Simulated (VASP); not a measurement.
# Ta2SiO3 (P4/mmm) in VASP: notebook

One crystal, Ta2SiO3, is run at these levels: PBE; tasks: relaxation of cell and atoms.

Program: VASP 6.6.1. These are calculated values, not measurements. Logs are shortened: lines on timing, memory, paths and dates and some standing lists are left out, and cuts for length are marked.

### 1 Starting point

Symmetry: P4/mmm, No. 123, tetragonal system. Conventional cell: a = 3.763 Å, b = 3.763 Å, c = 6.304 Å, α = 90.00°, β = 90.00°, γ = 90.00°. Around Ta (site symmetry mmm) lie 4 O at 2.58 Å and 4 Ta at 2.66 Å. Si (site symmetry 4/mmm) is surrounded by 2 O at 1.38 Å. O (site symmetry 4mm) is surrounded by 1 Si at 1.38 Å. O (site symmetry 4/mmm) has 4 Si at 2.66 Å and 8 O at 3.00 Å as nearest neighbours.

The cell was built by a generator and needn't be a form met in nature.

### 2 Relaxation of cell and atoms, PBE

INCAR

```
  PREC = Normal
  ENCUT = 520
  EDIFF = 1E-4
  ISMEAR = 0
  SIGMA = 0.15
  LREAL = False
  LASPH = True
  NELM = 60
  ALGO = Fast
  ISIF = 3
  LWAVE = False
  LCHARG = False
  GGA = PE
  IBRION = 2
  NSW = 24
  EDIFFG = -0.08
  KPAR = 2
```

KPOINTS

```
Automatic mesh
0
Gamma
  4 4 2
```

POSCAR

```
Ta2SiO3
1.0
    3.7625913900      0.0000000000      0.0000000000
    0.0000000000      3.7625913900      0.0000000000
    0.0000000000      0.0000000000      6.3041036900
Ta Si O
2 1 3
Direct
    0.0000000000      0.5000000000      0.0000000000
    0.5000000000      0.0000000000      0.0000000000
    0.0000000000      0.0000000000      0.5000000000
    0.0000000000      0.0000000000      0.2808808400
    0.0000000000      0.0000000000      0.7191191600
    0.5000000000      0.5000000000      0.5000000000
```

Potentials or basis: VASP PAW PBE potentials, release 64 (Ta_pv, Si, O).

On the command line:

```bash
$ cat potpaw_PBE.64/Ta_pv/POTCAR potpaw_PBE.64/Si/POTCAR potpaw_PBE.64/O/POTCAR > POTCAR
$ mpirun -np 2 vasp_std > vasp.out
```

OUTCAR:

```text
PREC = Normal
   ENCUT = 520
   EDIFF = 1E-4
   ISMEAR = 0
   LREAL = False
   LASPH = True
   NELM = 60
   ISIF = 3
   GGA = PE
   IBRION = 2
   NSW = 24
   EDIFFG = -0.08

 ion  position               nearest neighbor table
   1  0.000  0.500  0.000-   4 2.58   5 2.58   4 2.58   5 2.58   2 2.66   2 2.66   2 2.66   2 2.66

   2  0.500  0.000  0.000-   4 2.58   5 2.58   4 2.58   5 2.58   1 2.66   1 2.66   1 2.66   1 2.66

   3  0.000  0.000  0.500-   4 1.38   5 1.38
   4  0.000  0.000  0.281-   3 1.38   2 2.58   1 2.58   1 2.58   2 2.58
   5  0.000  0.000  0.719-   3 1.38   2 2.58   1 2.58   1 2.58   2 2.58
   6  0.500  0.500  0.500-

  LATTYP: Found a simple tetragonal cell.
 ALAT       =     3.7625913900
 C/A-ratio  =     1.6754685897

  Lattice vectors:

 A1 = (   3.7625913900,   0.0000000000,   0.0000000000)
 A2 = (   0.0000000000,   3.7625913900,   0.0000000000)
 A3 = (   0.0000000000,   0.0000000000,   6.3041036900)

Analysis of symmetry for initial positions (statically):
=====================================================================
 Subroutine PRICEL returns:
 Original cell was already a primitive cell.

 Routine SETGRP: Setting up the symmetry group for a
 simple tetragonal supercell.

 Subroutine GETGRP returns: Found 16 space group operations
 (whereof 16 operations were pure point group operations)
 out of a pool of 16 trial point group operations.

The static configuration has the point symmetry D_4h.

Analysis of symmetry for dynamics (positions and initial velocities):
=====================================================================
 Subroutine PRICEL returns:
 Original cell was already a primitive cell.

 Routine SETGRP: Setting up the symmetry group for a
 simple tetragonal supercell.

 Subroutine GETGRP returns: Found 16 space group operations
 (whereof 16 operations were pure point group operations)
 out of a pool of 16 trial point group operations.

The dynamic configuration has the point symmetry D_4h.

 Subroutine INISYM returns: Found 16 space group operations
 (whereof 16 operations are pure point group operations),
 and found     1 'primitive' translations

----------------------------------------------------------------------------------------

                                     Primitive cell

  volume of cell :      89.2478

  direct lattice vectors                    reciprocal lattice vectors
     3.762591390  0.000000000  0.000000000     0.265774275  0.000000000  0.000000000
     0.000000000  3.762591390  0.000000000     0.000000000  0.265774275  0.000000000
     0.000000000  0.000000000  6.304103690     0.000000000  0.000000000  0.158626832

  length of vectors
     3.762591390  3.762591390  6.304103690     0.265774275  0.265774275  0.158626832

  position of ions in fractional coordinates (direct lattice)
     0.000000000  0.500000000  0.000000000
     0.500000000  0.000000000  0.000000000
     0.000000000  0.000000000  0.500000000
     0.000000000  0.000000000  0.280880840
     0.000000000  0.000000000  0.719119160
     0.500000000  0.500000000  0.500000000

  ion indices of the primitive-cell ions
   primitive index   ion index
                 1           1
                 2           2
                 3           3
                 4           4
                 5           5
                 6           6

----------------------------------------------------------------------------------------

 KPOINTS: Automatic mesh

Automatic generation of k-mesh.
 Grid dimensions read from file:
 generate k-points for:    4    4    2

 Generating k-lattice:

  Cartesian coordinates                     Fractional coordinates (reciprocal lattice)
     0.066443569  0.000000000  0.000000000     0.250000000  0.000000000  0.000000000
     0.000000000  0.066443569  0.000000000     0.000000000  0.250000000  0.000000000
     0.000000000  0.000000000  0.079313416     0.000000000  0.000000000  0.500000000

  Length of vectors
     0.066443569  0.066443569  0.079313416

  Shift w.r.t. Gamma in fractional coordinates (k-lattice)
     0.000000000  0.000000000  0.000000000

 Subroutine IBZKPT returns following result:
 ===========================================

 Found     12 irreducible k-points:

 Following reciprocal coordinates:
            Coordinates               Weight
  0.000000  0.000000  0.000000      1.000000
  0.250000  0.000000  0.000000      4.000000
  0.500000  0.000000  0.000000      2.000000
  0.250000  0.250000  0.000000      4.000000
  0.500000  0.250000  0.000000      4.000000
  0.500000  0.500000  0.000000      1.000000
  0.000000  0.000000  0.500000      1.000000
  0.250000  0.000000  0.500000      4.000000
  0.500000  0.000000  0.500000      2.000000
  0.250000  0.250000  0.500000      4.000000
  0.500000  0.250000  0.500000      4.000000
  0.500000  0.500000  0.500000      1.000000
   k-points           NKPTS =     12   k-points in BZ     NKDIM =     12   number of bands    NBANDS=     26
   number of dos      NEDOS =    301   number of ions     NIONS =      6
   total plane-waves  NPLWV =  20736
   dimension x,y,z NGX =    24 NGY =   24 NGZ =   36
   dimension x,y,z NGXF=    48 NGYF=   48 NGZF=   72
   ions per type =               2   1   3
   NGX,Y,Z   is equivalent  to a cutoff of  10.60, 10.60,  9.49 a.u.
   NGXF,Y,Z  is equivalent  to a cutoff of  21.21, 21.21, 18.99 a.u.
 SYSTEM =  unknown system
   PREC   = normal    normal or accurate (medium, high low for compatibility)
   ISTART =      0    job   : 0-new  1-cont  2-samecut
   ICHARG =      2    charge: 1-file 2-atom 10-const
   ISPIN  =      1    spin polarized calculation?
   LNONCOLLINEAR =      F non collinear calculations
   LSORBIT =      F    spin-orbit coupling
   LASPH  =      T    aspherical Exc in radial PAW
   ENCUT  =  520.0 eV  38.22 Ry    6.18 a.u.   7.00  7.00 11.72*2*pi/ulx,y,z
   NELM   =     60;   NELMIN=  2; NELMDL= -5     # of ELM steps
   EDIFF  = 0.1E-03   stopping-criterion for ELM
   LREAL  =      F    real-space projection
   EDIFFG = -.8E-01   stopping-criterion for IOM
   NSW    =     24    number of steps for IOM
   IBRION =      2    ionic relax: 0-MD 1-quasi-New 2-CG
   NFREE  =      1    steps in history (QN), initial steepest desc. (CG)
   ISIF   =      3    stress and relaxation
   ISYM   =      2    0-nonsym 1-usesym 2-fastsym
   POTIM  = 0.5000    time-step for ionic-motion
   TEBEG  =    0.0;   TEEND  =   0.0 temperature during run
   PSTRESS=    0.0 pullay stress
   NELECT =      44.0000    total number of electrons
   NUPDOWN=      -1.0000    fix difference up-down
   EMIN   =  10.00;   EMAX   =-10.00  energy-range for DOS
   EFERMI =   0.00;   METHOD = LEGACY
   ISMEAR =     0;   SIGMA  =   0.15  broadening in eV -4-tet -1-fermi 0-gaus
   EFERMI_NEDOS =   21; number of points for ismear=-14 and -15
   IALGO  =     68    algorithm
   IMIX   =      4    mixing-type and parameters
     AMIX     =   0.40;   BMIX     =  1.00
     AMIX_MAG =   1.60;   BMIX_MAG =  1.00
  volume/ion in A,a.u.               =      14.87       100.38
  Fermi-wavevector in a.u.,A,eV,Ry     =   1.293282  2.443949 22.756810  1.672578
  Thomas-Fermi vector in A             =   2.424937
   LORBIT       =      0    0 simple, 1 ext, 2 COOP (PROOUT), +10 PAW based schemes
   GGA     = PE    functional components
   LHFCALC =     F    Hartree Fock is set to
   AEXX    =    0.0000 exact exchange contribution
   IVDW    =     0    specifies the selected vdW correction
   LEPSILON=     F    determine dielectric tensor
   LRPA    =     F    only Hartree local field effects (RPA)
 conjugate gradient relaxation of ions
 non-spin polarized calculation
 RMM-DIIS sequential band-by-band and
 Gauss-broadening in eV      SIGMA  =   0.15
  energy-cutoff  :      520.00
  volume of cell :       89.25
 maximum number of plane-waves:      2420
   NGX = 13   NGY = 13   NGZ = 23

--------------------------------------- Ionic step        1  -------------------------------------------

 number of electron      44.0000088 magnetization

 Free energy of the ion-electron system (eV)
  ---------------------------------------------------
  ext. energy  EPLUGINS =         0.00000000
  ---------------------------------------------------
  free energy    TOTEN  =       -41.38797891 eV

  energy without entropy =      -41.34791361  energy(sigma->0) =      -41.36794626

------------------------ aborting loop because EDIFF is reached ----------------------------------------

  FORCE on cell =-STRESS in cart. coord.  units (eV):
  Direction    XX          YY          ZZ          XY          YZ          ZX
  --------------------------------------------------------------------------------------
  -------------------------------------------------------------------------------------
  Total       -8.1104205     -8.1104205     39.9498730      0.0000000      0.0000000      0.0000000
  in kB     -145.5983637   -145.5983637    717.1805834      0.0000000      0.0000000      0.0000000
  external PRESSURE =     141.9946187 kB  Pullay stress =       0.0000000 kB
[... 27 lines left out ...]
--------------------------------------- Ionic step        2  -------------------------------------------

 number of electron      44.0000085 magnetization

------------------------ aborting loop EDIFF was not reached (unconverged)  ----------------------------

  FORCE on cell =-STRESS in cart. coord.  units (eV):
  Direction    XX          YY          ZZ          XY          YZ          ZX
  --------------------------------------------------------------------------------------
  -------------------------------------------------------------------------------------
  Total       17.4468290     17.4468290     15.7655013      0.0000000      0.0000000     -0.0000000
  in kB      271.2872609    271.2872609    245.1436680      0.0000000      0.0000000     -0.0000000
  external PRESSURE =     262.5727299 kB  Pullay stress =       0.0000000 kB
[... 774 lines left out ...]
     25       6.0287      0.00000
     26       8.2448      0.00000

[... ionic steps 4 to 14 ...]

--------------------------------------- Ionic step       15  -------------------------------------------

 number of electron      44.0000018 magnetization

------------------------ aborting loop because EDIFF is reached ----------------------------------------
[... 75 lines left out ...]
--------------------------------------- Ionic step       17  -------------------------------------------

 number of electron      44.0000003 magnetization

 Free energy of the ion-electron system (eV)
  ---------------------------------------------------
  ext. energy  EPLUGINS =         0.00000000
  ---------------------------------------------------
  free energy    TOTEN  =       -46.60246420 eV

  energy without entropy =      -46.57383506  energy(sigma->0) =      -46.58814963

 E-fermi :   4.5089     XC(G=0): -10.5751

 val. band max:        4.4938038260   @ k =   0.5000   0.0000   0.0000
 cond. band min:       4.5505071428   @ k =   0.2500   0.0000   0.5000
 fundamental gap:      0.0567033168
 Fermi energy:         4.5088766490
[... 379 lines left out ...]
  FREE ENERGIE OF THE ION-ELECTRON SYSTEM (eV)
  ---------------------------------------------------
  free  energy   TOTEN  =       -46.6024641954 eV

  energy  without entropy=      -46.5738350568  energy(sigma->0) =      -46.58814963

 reached required accuracy - stopping structural energy minimisation
```

It took 2.5 min on 2 MPI ranks of Intel Xeon Platinum 8488C (Sapphire Rapids), shared host; peak memory 0.17 GiB.

Results:

```yaml
Free_energy: -46.6025 eV
Relaxed_volume: 15.17 Å³/atom
Relaxed_cell: a = 3.651 Å, b = 3.651 Å, c = 6.830 Å, α = 90.00°, β = 90.00°, γ = 90.00°
Space_group_after_relaxing_to_0.05_Å: P4/mmm (No. 123)
Energy_gained_by_relaxing: 869.1 meV/atom
Ionic_steps: 17
Pressure_after_relaxing: 0.1 GPa
Largest_force_after_relaxing: 0.044 eV/Å
Band_gap_on_the_k_mesh: none (metal or under the smearing width)
```

Forces on the atoms (eV/Å):
```
Ta   0.000  0.000  0.000
Ta   0.000  0.000  0.000
Si   0.000  0.000  0.000
O    0.000  0.000  0.044
O    0.000  0.000 -0.044
O    0.000  0.000  0.000
```

Stress tensor (GPa, compression positive):
```
0.03 0.00 0.00
0.00 0.03 0.00
0.00 0.00 0.14
```

Step by step:
| step | energy change (eV) | largest force (eV/Å) | pressure (GPa) | volume (Å³) |
| --- | --- | --- | --- | --- |
| 1 | 0.0000 | 15.0646 | 14.20 | 89.25 |
| 2 | 21.1596 | 4.1751 | 26.26 | 103.04 |
| 3 | 0.3858 | 0.8581 | 3.17 | 102.12 |
| 4 | -3.8519 | 1.7206 | -6.49 | 101.27 |
| 5 | -4.3936 | 1.9865 | -8.71 | 100.64 |
| 6 | -4.1723 | 2.1575 | -13.03 | 95.44 |
| 7 | -4.3835 | 2.2945 | -11.22 | 98.17 |
| 8 | -4.8463 | 0.8576 | 13.91 | 84.69 |
| 9 | -5.0254 | 0.5554 | 3.25 | 88.94 |
| 10 | -5.1908 | 0.1877 | 0.26 | 90.67 |
| 11 | -5.2094 | 0.1614 | -0.54 | 91.34 |
| 12 | -5.1747 | 0.2771 | -3.08 | 92.63 |
| 13 | -5.2114 | 0.1407 | -0.96 | 91.55 |
| 14 | -5.2115 | 0.1275 | -1.07 | 91.61 |
| 15 | -5.2115 | 0.1102 | -1.18 | 91.67 |
| 16 | -5.2117 | 0.2158 | 1.03 | 90.46 |
| 17 | -5.2145 | 0.0437 | 0.06 | 91.04 |

Final structure:
```
Ta Si O
1.0
     3.65099    0.00000    0.00000
     0.00000    3.65099    0.00000
     0.00000    0.00000    6.83020
Ta Si O
2 1 3
Direct
  0.00000 0.50000 0.00000
  0.50000 0.00000 0.00000
  0.00000 0.00000 0.50000
  0.00000 0.00000 0.17919
  0.00000 0.00000 0.82081
  0.50000 0.50000 0.50000
```

Levels at points of the mesh, in eV from the Fermi level:
| k point | band 18 | band 19 | band 20 | band 21 | band 22 | band 23 | band 24 | band 25 | band 26 |
| --- | --- | --- | --- | --- | --- | --- | --- | --- | --- |
| (0.00, 0.00, 0.00) | -4.35 | -2.11 | -2.11 | -1.66 | -0.43 | 1.44 | 1.44 | 1.60 | 4.10 |
| (0.50, 0.00, 0.00) | -1.66 | -1.44 | -0.24 | -0.23 | -0.02 | 0.30 | 0.46 | 1.08 | 1.10 |
| (0.50, 0.50, 0.00) | -3.51 | -2.86 | -2.17 | -2.17 | -0.93 | 0.92 | 0.92 | 1.52 | 2.30 |
| (0.00, 0.00, 0.50) | -2.38 | -2.15 | -2.15 | -1.88 | -0.21 | 1.43 | 1.43 | 1.70 | 2.43 |
| (0.50, 0.00, 0.50) | -1.67 | -1.34 | -0.25 | 0.10 | 0.47 | 0.50 | 0.63 | 0.71 | 0.92 |
| (0.50, 0.50, 0.50) | -3.33 | -2.43 | -2.36 | -2.36 | -1.42 | 0.79 | 0.79 | 1.93 | 2.81 |

Caveat: the k mesh is coarse (spacing up to 0.50 Å⁻¹), so the values aren't converged; the relaxation stopped at a loose force limit of 0.08 eV/Å, so its end isn't a converged minimum. The run has no spin-orbit coupling, so splittings on Ta are missing.

### 3 Relaxation of cell and atoms, PBE

This run uses another cell than the first one, of 12.02 Å³/atom, 0.808 times its volume.

INCAR is that of step 2.

KPOINTS

```
Automatic mesh
0
Gamma
  5 3 3
```

POSCAR

```
Ta2SiO3
1.0
    3.1000000000      0.0000000000      0.0000000000
    0.0000000000      3.4100000000      3.4100000000
    0.0000000000     -3.4100000000      3.4100000000
Ta Si O
2 1 3
Direct
    0.5000000000      0.5000000000      0.5000000000
    0.0000000000      0.0000000000      0.0000000000
    0.0000000000      0.6800000000      0.6800000000
    0.5000000000      0.8050000000      0.1950000000
    0.5000000000      0.1950000000      0.8050000000
    0.0000000000      0.3000000000      0.3000000000
```

Potentials or basis: VASP PAW PBE potentials, release 64 (Ta_pv, Si, O).

On the command line:

```bash
$ cat potpaw_PBE.64/Ta_pv/POTCAR potpaw_PBE.64/Si/POTCAR potpaw_PBE.64/O/POTCAR > POTCAR
$ mpirun -np 2 vasp_std > vasp.out
```

Run time: 92 s. Hardware: 2 MPI ranks of Intel Xeon Platinum 8488C (Sapphire Rapids), shared host; peak memory 0.15 GiB.

It converged, with:

```yaml
Free_energy: -53.4859 eV
Relaxed_volume: 14.06 Å³/atom
Relaxed_cell: a = 3.030 Å, b = 5.326 Å, c = 5.326 Å, α = 79.03°, β = 90.00°, γ = 90.00°
Space_group_after_relaxing_to_0.05_Å: Amm2 (No. 38)
Energy_gained_by_relaxing: 1333.3 meV/atom
Ionic_steps: 18
Pressure_after_relaxing: 0.0 GPa
Largest_force_after_relaxing: 0.069 eV/Å
Band_gap_on_the_k_mesh: none (metal or under the smearing width)
```

Forces on the atoms (eV/Å):
```
Ta   0.000  0.000  0.014
Ta   0.000  0.000  0.006
Si   0.000  0.000  0.040
O    0.000  0.028 -0.063
O    0.000 -0.028 -0.063
O    0.000  0.000  0.067
```

Stress tensor (GPa, compression positive):
```
 0.50  0.00  0.00
 0.00 -0.37  0.00
 0.00  0.00 -0.20
```

The path:
```tsv
step	energy change (eV)	largest force (eV/Å)	pressure (GPa)	volume (Å³)
1	0.0000	15.8861	62.48	72.09
2	2.5224	1.3856	-35.25	130.20
3	-6.0750	4.9314	-10.18	91.81
4	-6.3497	4.8420	-5.43	89.12
5	-6.4897	4.4367	2.16	85.63
6	-7.2211	1.7450	-11.25	90.89
7	-7.4565	2.0115	-8.37	89.00
8	-7.6561	1.2044	9.22	82.02
9	-7.7155	1.1279	2.98	84.14
10	-7.8538	0.7329	1.30	84.72
11	-7.8760	0.8811	0.63	85.02
12	-7.9571	0.4426	-1.95	85.86
13	-7.9602	0.3399	-2.28	86.02
14	-7.9871	0.2916	1.40	84.24
15	-7.9876	0.2825	0.80	84.46
16	-7.9967	0.2196	-0.43	84.61
17	-7.9970	0.1813	-0.27	84.59
18	-8.0000	0.0691	-0.02	84.38
```

Final structure:
```
Ta Si O
1.0
     3.03047    0.00000    0.00000
     0.00000    3.38866    4.10828
     0.00000   -3.38866    4.10828
Ta Si O
2 1 3
Direct
  0.50000 0.47087 0.47087
  0.00000 0.03505 0.03505
  0.00000 0.71550 0.71550
  0.50000 0.79601 0.17414
  0.50000 0.17414 0.79601
  0.00000 0.28843 0.28843
```

Levels at points of the mesh, in eV from the Fermi level:
```
           k point  band 19  band 20  band 21  band 22  band 23  band 24  band 25  band 26
(0.00, 0.00, 0.00)    -3.90    -1.34    -0.54    -0.12     0.08     1.10     1.44     1.96
```

Caveat: the k mesh is coarse (spacing up to 0.43 Å⁻¹), so the values aren't converged; the volume moved by over 15 % at a fixed basis, so the end points are rough; the relaxation stopped at a loose force limit of 0.08 eV/Å, so its end isn't a converged minimum. Spin-orbit coupling is left out, which matters for the levels of Ta.

[end of part 1 of 2]
